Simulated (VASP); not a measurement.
These are PBEsol GGA, VASP's PBE PAW potentials (set 64) (plane waves; VASP) values and carry that method's errors.

A VASP calculation is set up with these files.

INCAR:
```
SYSTEM = SnSe2
PREC = Accurate
ENCUT = 300
EDIFF = 1E-6
NELM = 100
ALGO = Normal
LREAL = .FALSE.
LASPH = .TRUE.
ISMEAR = 0
SIGMA = 0.01
GGA = PS
LMAXMIX = 4
LWAVE = .FALSE.
LCHARG = .FALSE.
ISIF = 2
```

File KPOINTS:
```
Automatic mesh
0
Gamma
10 10 5
0 0 0
```

POSCAR:
```
SnSe2
1
    3.7516150000     0.0000000000     0.0000000000
   -1.8758080000     3.2489940000     0.0000000000
    0.0000000000     0.0000000000     6.3334620000
Sn Se
1 2
Direct
  0.0000000000   0.0000000000   0.0000000000
  0.6666670000   0.3333330000   0.7571000000
  0.3333330000   0.6666670000   0.2429000000
```

POTCAR, in this order: Sn_d Se (PBE.64 set). Program: vasp_std.

At this cut-off the stress carries a Pulay error, which pulls relaxed volumes low.

Problem. Predict the energy per atom (σ→0), pressure, largest force.

Solution. 
```
Quantity                        Value
---------------------  --------------
energy per atom (σ→0)  -4.302 eV/atom
pressure                     4.22 GPa
largest force              0.771 eV/Å
```

OSZICAR:
```
...
DAV:   6    -0.129425139751E+02    0.24921E+00   -0.51436E-01  2961   0.874E+00    0.344E+00
DAV:   7    -0.129079427213E+02    0.34571E-01   -0.16890E-01  2581   0.325E+00    0.852E-01
DAV:   8    -0.129057855866E+02    0.21571E-02   -0.13258E-02  2405   0.130E+00    0.261E-01
DAV:   9    -0.129058047618E+02   -0.19175E-04   -0.12535E-03  2192   0.252E-01    0.712E-02
DAV:  10    -0.129058081387E+02   -0.33769E-05   -0.10183E-04  2847   0.815E-02    0.259E-02
DAV:  11    -0.129058216924E+02   -0.13554E-04   -0.25160E-05  2145   0.293E-02    0.529E-03
DAV:  12    -0.129058223031E+02   -0.61060E-06   -0.84339E-07  2219   0.737E-03
   1 F= -.12905822E+02 E0= -.12905822E+02  d E =-.220389E-12
```

The structure comes from a computed database's SnSe2 entry; how it stands against other phases isn't given here. The cell was scaled from that entry's size and not relaxed at this level, so the pressure and forces are those of a scaled cell, not of equilibrium SnSe2.
